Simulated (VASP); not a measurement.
OSZICAR of a VASP run on Gd2O3 (space group P-3m1):

OSZICAR:
```
       N       E                     dE             d eps       ncg     rms          rms(c)
DAV:   1     0.389719647997E+03    0.38972E+03   -0.16867E+04  6712   0.518E+03
DAV:   2     0.354817345056E+02   -0.35424E+03   -0.29454E+03  6513   0.546E+02
DAV:   3    -0.479935402310E+02   -0.83475E+02   -0.80899E+02  7104   0.220E+02
DAV:   4    -0.577132266597E+02   -0.97197E+01   -0.96636E+01  8428   0.618E+01
DAV:   5    -0.588741826071E+02   -0.11610E+01   -0.11589E+01  8616   0.213E+01    0.648E+01
DAV:   6    -0.589131454260E+02   -0.38963E-01   -0.59714E+01  6649   0.171E+02    0.215E+02
DAV:   7    -0.604968772846E+02   -0.15837E+01   -0.17547E+01  6540   0.207E+01    0.171E+02
DAV:   8    -0.601039287637E+02    0.39295E+00   -0.12945E+00  8376   0.122E+01    0.147E+02
DAV:   9    -0.575203281326E+02    0.25836E+01   -0.13957E+00  5805   0.574E+01    0.102E+02
DAV:  10    -0.574523433452E+02    0.67985E-01   -0.81804E-01  7977   0.981E+00    0.663E+01
DAV:  11    -0.571683907351E+02    0.28395E+00   -0.56225E-01  6607   0.450E+01    0.463E+01
DAV:  12    -0.572212262119E+02   -0.52835E-01   -0.74048E-01  8064   0.109E+01    0.339E+01
DAV:  13    -0.572466368194E+02   -0.25411E-01   -0.79411E-02  7617   0.107E+01    0.314E+01
DAV:  14    -0.573183683478E+02   -0.71732E-01   -0.12213E-01  7960   0.122E+01    0.320E+01
DAV:  15    -0.573034784011E+02    0.14890E-01   -0.19382E-01  8312   0.718E+00    0.363E+01
DAV:  16    -0.572842175750E+02    0.19261E-01   -0.11825E-02  7768   0.400E+00    0.371E+01
DAV:  17    -0.572860489216E+02   -0.18313E-02   -0.27034E-02  6579   0.472E-01    0.357E+01
DAV:  18    -0.572857093409E+02    0.33958E-03   -0.21473E-03  8377   0.263E-01    0.353E+01
DAV:  19    -0.572790555244E+02    0.66538E-02   -0.77308E-04  7176   0.112E+00    0.348E+01
DAV:  20    -0.572690941636E+02    0.99614E-02   -0.25444E-03  7688   0.200E+00    0.334E+01
DAV:  21    -0.572643487767E+02    0.47454E-02   -0.22672E-03  7928   0.103E+00    0.322E+01
DAV:  22    -0.572640051351E+02    0.34364E-03   -0.14437E-03  6679   0.133E-01    0.315E+01
DAV:  23    -0.572619800134E+02    0.20251E-02   -0.16032E-04  8112   0.383E-01    0.311E+01
DAV:  24    -0.572563590888E+02    0.56209E-02   -0.82504E-04  7864   0.681E-01    0.289E+01
DAV:  25    -0.572459877180E+02    0.10371E-01   -0.50956E-03  7427   0.763E-01    0.228E+01
DAV:  26    -0.572393167199E+02    0.66710E-02   -0.34410E-03  8224   0.791E-01    0.189E+01
DAV:  27    -0.572277242528E+02    0.11592E-01   -0.11517E-02  8210   0.208E+00    0.118E+01
DAV:  28    -0.572203315847E+02    0.73927E-02   -0.21600E-02  8304   0.308E+00    0.496E+00
DAV:  29    -0.572202138882E+02    0.11770E-03   -0.15163E-02  8144   0.135E+00    0.109E+00
DAV:  30    -0.572209702538E+02   -0.75637E-03   -0.74082E-03  8259   0.495E-01    0.235E+00
DAV:  31    -0.572209919734E+02   -0.21720E-04   -0.31135E-04  8080   0.123E-01    0.164E+00
DAV:  32    -0.572209894288E+02    0.25445E-05   -0.31847E-05  6704   0.517E-02    0.125E+00
DAV:  33    -0.572209840391E+02    0.53898E-05   -0.19382E-05  6185   0.232E-01    0.569E-01
DAV:  34    -0.572209826761E+02    0.13629E-05   -0.19904E-05  6859   0.190E-01    0.183E-01
DAV:  35    -0.572209831354E+02   -0.45925E-06   -0.10334E-05  5728   0.667E-02    0.304E-01
DAV:  36    -0.572209819714E+02    0.11640E-05   -0.11212E-05  5934   0.260E-02    0.136E-01
DAV:  37    -0.572209806293E+02    0.13420E-05   -0.18671E-06  3649   0.409E-02    0.498E-02
DAV:  38    -0.572209806012E+02    0.28104E-07   -0.52702E-06  4310   0.198E-02
   1 F= -.57220981E+02 E0= -.57220981E+02  d E =-.273036E-13  mag=    14.0000
```

Question: Which electronic solver shows in the log?

Answer: It is blocked Davidson (ALGO = Normal, or the opening steps of other solvers). The INCAR had ALGO = Normal.

Question: How was spin treated?

Answer: Collinear spin (ISPIN = 2): the summary line carries one mag value, 14.00 μB in the cell.

Question: Can the final energy be trusted as converged?

Answer: The run converged. It stopped with EDIFF = 1E-6, NELM = 100 (PBEsol GGA, plane waves, VASP's PBE PAW potentials (set 64)).  The run has a spin-polarised start. Other spin orders were not tried in this run.

The structure comes from a computed database's Gd2O3 entry (P-3m1); how it stands against other phases isn't given here. The cell was not relaxed at this level: the entry's lattice was scaled by 0.98 before the run, which makes the volume 5.9 % smaller than the entry's.
